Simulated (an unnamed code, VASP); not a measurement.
# CaAl2Si6O16 (glassy CaAl2Si6O16) in two plane-wave programs, part 2 of 2

Aim: how closely do two programs agree when they are given the same cell, functional and k mesh? Of the first pair: The structure shown is the start of the unnamed-code relaxation below; VASP solves that cell, so the two are compared at the walk's first step.

VASP 6.6.1 and the unnamed code.

So far. Step 3 (VASP: single point, revPBE, start cell, pair 1): The run ends at a pressure of 8.92 GPa, with forces up to 5.5 eV/Å.

**6. VASP: single point, revPBE, relaxed cell, pair 2**

Level of this step: revPBE; plane waves and PAW (Al, Ca_sv, O, Si) (VASP).

The same cell, functional, mesh and smearing now go to VASP, with its own data sets.

The input, INCAR:

```
SYSTEM = CaAl2Si6O16
PREC = Accurate
ENCUT = 600
EDIFF = 1E-06
NELM = 120
ISMEAR = -1
SIGMA = 0.05
LREAL = Auto
ALGO = Normal
GGA = RE
NBANDS = 432
LORBIT = 11
LWAVE = .FALSE.
LCHARG = .FALSE.
ISIF = 2
LASPH = .TRUE.
GGA_COMPAT = .FALSE.
EFERMI = MIDGAP
NCORE = 4
```

The input, POSCAR:

```
CaAl2Si6O16
1.0
   11.8414650000      0.0132450000     -0.3250060000
    0.0132450000     11.9162720000      0.1174310000
   -0.3250060000      0.1174310000     11.7774040000
Al Ca O Si
10 5 80 30
Direct
    0.1910200000      0.2161800000      0.4847700000
    0.3242100000      0.9944500000      0.5118100000
    0.0579000000      0.4503200000      0.1964500000
    0.6264800000      0.2792500000      0.7951700000
    0.7677200000      0.1177400000      0.2192800000
    0.2385400000      0.7772500000      0.4103300000
    0.4163400000      0.7440200000      0.6486800000
    0.6394700000      0.3817100000      0.4118400000
    0.3686800000      0.5303000000      0.5321300000
    0.9621400000      0.0662600000      0.5074400000
    0.9709700000      0.8100100000      0.3561000000
    0.1661900000      0.0931200000      0.0262500000
    0.1692000000      0.1616800000      0.7323000000
    0.0866400000      0.6179500000      0.9789700000
    0.4990400000      0.1267400000      0.3705400000
    0.1712200000      0.9513000000      0.7500200000
    0.1275300000      0.0936700000      0.2308200000
    0.2970400000      0.7083500000      0.2968800000
    0.1616000000      0.5591300000      0.1705600000
    0.5784100000      0.4450100000      0.1411300000
    0.2314400000      0.0952400000      0.5646200000
    0.9541600000      0.5078100000      0.2799000000
    0.8360800000      0.8598500000      0.9621300000
    0.8850000000      0.9879700000      0.4040200000
    0.6857600000      0.5919800000      0.8524500000
    0.3194900000      0.8449800000      0.5236300000
    0.0285000000      0.9532200000      0.5812200000
    0.7558000000      0.8202400000      0.7359100000
    0.3229600000      0.3488500000      0.2092700000
    0.5075200000      0.3194600000      0.3599200000
[... 89 atom lines left out ...]
    0.3680700000      0.3563000000      0.3434100000
    0.5739900000      0.8483300000      0.0198900000
    0.2056100000      0.3934500000      0.8712200000
    0.0352600000      0.1892700000      0.2810200000
    0.5558100000      0.6407700000      0.8603900000
    0.0548900000      0.3951100000      0.6469500000
```

The input, KPOINTS:

```
Automatic mesh
0
Gamma
1 1 1
0 0 0
```

The projector-augmented-wave data sets are Al, Ca_sv, O and Si (PBE family, release 64).

On the command line:

```
mpirun -np 16 vasp_gam
```

The program printed:

```text
[banner, memory and clock lines left out]
running   16 mpi-ranks, on    1 nodes
[...]
[... a notice as in an earlier step ...]

 LDA part: xc-table for (Slater+PW92), standard interpolation
 POSCAR, INCAR and KPOINTS ok, starting setup
[...]
entering main loop
       N       E                     dE             d eps       ncg     rms          rms(c)
DAV:   1     0.726074988425E+04    0.72607E+04   -0.43291E+05   864   0.175E+03
DAV:   2    -0.338445881165E+03   -0.75992E+04   -0.73229E+04  1064   0.417E+02
DAV:   3    -0.102497687028E+04   -0.68653E+03   -0.68187E+03  1016   0.136E+02
DAV:   4    -0.104643664584E+04   -0.21460E+02   -0.21372E+02  1088   0.228E+01
[...]
DAV:  17    -0.917305973846E+03    0.40092E-05   -0.73273E-05  1056   0.208E-02    0.122E-02
DAV:  18    -0.917305974074E+03   -0.22762E-06   -0.26460E-05  1000   0.106E-02    0.603E-03
DAV:  19    -0.917305974329E+03   -0.25563E-06   -0.25129E-06   736   0.548E-03
   1 F= -.91730597E+03 E0= -.91730597E+03  d E =-.969919E-17
```

Parts of OUTCAR (step 6):

```text
  Total       -4.2042751     -4.1427884     -4.5314625      0.0037817     -0.2094352      0.0817532
  in kB       -4.0567558     -3.9974265     -4.3724629      0.0036490     -0.2020865      0.0788846
[...]
1.05747      8.98013      8.03974        -0.007885      0.013044     -0.025433
      8.64495      5.05437      3.24806        -0.011492      0.015573     -0.004898
      0.67610      6.37692      7.28385         0.021140     -0.015048      0.005225
      9.23467      4.84122      0.61930         0.009947     -0.028597     -0.002044
     11.25783     10.51538      9.08325         0.000314     -0.025869     -0.029539
      1.46349      3.76810      6.85129        -0.000982     -0.007723     -0.031512
      7.95350      0.71353      3.73190         0.030968      0.004605     -0.022672
      3.38465      4.00861      9.35196        -0.007024      0.029413      0.007522
     10.35495      3.11395     11.18300         0.004838     -0.017610     -0.018519
      7.63813      9.43826      1.39756        -0.021714      0.010611     -0.000440
      8.21942     11.12872      6.12065         0.010307     -0.030416     -0.024517
      2.06169      3.84391     11.63974         0.031521      0.010707      0.000351
      6.18365     10.04051      7.41607        -0.064691     -0.032149      0.001156
[...]
-----------------------------------------------------------------------------------
    total drift:                               -0.024768      0.045121      0.017560

  FREE ENERGIE OF THE ION-ELECTRON SYSTEM (eV)
  ---------------------------------------------------
  free  energy   TOTEN  =      -917.3059743295 eV

  energy  without entropy=     -917.3059743295  energy(sigma->0) =     -917.30597433

[... 1 part as in an earlier step ...]

[... 1 further part left out ...]
[key lines of the parts left out:]
E-fermi :   4.1859
```

The run ends at a pressure of -0.41 GPa, with forces up to 0.12 eV/Å.

**7. Differences**

What differs besides the data sets and the points named for the pairs above, as far as they apply: the cutoff is 420 eV in the unnamed code and 600 eV in VASP (PREC = Accurate, projectors in real space). Total energies have different zeros and are not compared.

Both answers:

```tsv
quantity	unnamed code	VASP	difference
pressure (GPa)	0.00	-0.41	+0.42
gap on the k mesh (eV)	4.064	4.058	+0.006
```

Forces on 7 of the 125 atoms, those with the largest forces and the largest differences (eV/Å; atoms numbered as in POSCAR):

```tsv
atom	unnamed code x, y, z	VASP x, y, z
O40	0.000, 0.002, 0.000	0.035, 0.060, 0.002
O89	0.005, 0.001, -0.003	-0.065, -0.032, 0.001
Si96	-0.002, -0.004, 0.006	-0.033, 0.012, -0.059
Si103	0.003, 0.001, -0.002	-0.018, 0.078, 0.007
Si104	-0.005, -0.003, -0.002	-0.060, -0.100, 0.021
Si105	0.007, 0.002, 0.006	-0.028, 0.067, 0.057
Si122	0.002, 0.005, 0.001	-0.010, -0.085, -0.025
```

The forces differ by 25 meV/Å r.m.s., where the r.m.s. force is 0.003 eV/Å in the unnamed code and 0.025 eV/Å in VASP: the atoms lie near their places of rest in the unnamed code, so a percentage would say little (all taken over all components). A gap on the mesh is an upper bound, since the band edges may lie between its points.

**8. Results**

```
r.m.s. force difference (single point, revPBE, start cell, pair 1)   : 1.7 % of the r.m.s. force
r.m.s. force difference (single point, revPBE, relaxed cell, pair 2) : 25 meV/Å
```

The r.m.s. force difference is 25 meV/Å (single point, revPBE, relaxed cell, pair 2), beyond the 12 meV/Å picked in this series as the mark of a large difference. What causes the difference of the single point, revPBE, relaxed cell, pair 2 pair stays open here. Such differences can come from data sets, numerical settings and the points named under the comparisons, not from the functional's error against experiment.

[Lines on the potential files, build, host, timing and source positions are cut from VASP's logs without a mark.]

[Logs are printed without paths, hosts, clocks, repeated set-up lines and the standing remarks that a program may print on its own settings, such as how far it seeks lower states.]

[Hosts, paths, dates, database ids (printed as entryN), source tags and the programs' standing remarks are cut or masked in the printed files.]

[VASP runs that did not converge can be left out without a line of their own.]
